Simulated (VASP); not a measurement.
Input:

```
BaTe
1.0
    5.01260     0.00000     0.00000
    0.00000     5.01260     0.00000
    0.00000     0.00000    29.36824
Ba Te
4 4
Direct
  0.00000   0.50000   0.31897
  0.50000   0.00000   0.43966
  0.00000   0.50000   0.56034
  0.50000   0.00000   0.68103
  0.00000   0.50000   0.43966
  0.50000   0.00000   0.31897
  0.00000   0.50000   0.68103
  0.50000   0.00000   0.56034
```

Computed with PBE GGA, VASP's PBE PAW potentials (set 64) (plane waves; VASP). Run with PREC = Normal, EDIFF = 1E-5, 400 eV cut-off, 4×4×1 Γ-centred mesh, Gaussian smearing of 0.050 eV, potentials Ba_sv Te.

Question: The ions are relaxed. What does this cell relax into?

Answer: 
```
BaTe
1.0
    5.01260     0.00000     0.00000
    0.00000     5.01260     0.00000
    0.00000     0.00000    29.36824
Ba Te
4 4
Direct
  0.00000   0.50000   0.32176
  0.50000   0.00000   0.43837
  0.00000   0.50000   0.56163
  0.50000   0.00000   0.67824
  0.00000   0.50000   0.43957
  0.50000   0.00000   0.31815
  0.00000   0.50000   0.68185
  0.50000   0.00000   0.56043
```

Question: How much energy does the relaxation gain?

Answer: The energy (σ→0) changes by -3.3 meV/atom, in 6 ionic steps.

```json
[
 {"step": "1", "E(σ→0) (eV)": "-33.7138", "max force (eV/Å)": "0.258", "pressure (GPa)": "-0.33", "volume (Å³)": "737.91"},
 {"step": "2", "E(σ→0) (eV)": "-33.7219", "max force (eV/Å)": "0.215", "pressure (GPa)": "-0.32", "volume (Å³)": "737.91"},
 {"step": "3", "E(σ→0) (eV)": "-33.7356", "max force (eV/Å)": "0.072", "pressure (GPa)": "-0.28", "volume (Å³)": "737.91"},
 {"step": "4", "E(σ→0) (eV)": "-33.7363", "max force (eV/Å)": "0.086", "pressure (GPa)": "-0.27", "volume (Å³)": "737.91"},
 {"step": "5", "E(σ→0) (eV)": "-33.7380", "max force (eV/Å)": "0.071", "pressure (GPa)": "-0.27", "volume (Å³)": "737.91"},
 {"step": "6", "E(σ→0) (eV)": "-33.7405", "max force (eV/Å)": "0.026", "pressure (GPa)": "-0.25", "volume (Å³)": "737.91"}
]
```

The cell is a thin slab with vacuum, built from BaTe (rock salt): (100) face.
